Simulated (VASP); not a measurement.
All values below come from PBE GGA, VASP's PBE PAW potentials (set 64) (plane waves; VASP). For the first row: Numerical set-up: 520 eV cut-off, 15×15×15 Γ-centred mesh, tetrahedra with Blöchl corrections, potentials Zr_sv C.

| system | energy (eV/atom) |
|---|---|
| ZrC (rock salt) | -9.7307 |
| Zr (hcp) | -8.5198 |
| C (graphite) | -9.2262 |

The references are the elements' solids at the same level; no temperature or zero-point terms are added.  Without a dispersion term in the relaxation, distances and binding between the weakly bound layers, chains or molecules are unreliable, and so is what depends on them.

Task: What is the formation energy per atom of ZrC?

Result: The references average (1×(-8.5198) + 1×(-9.2262))/2 = -8.8730 eV, so the formation energy is -9.7307 − (-8.8730) = -0.858 eV/atom.
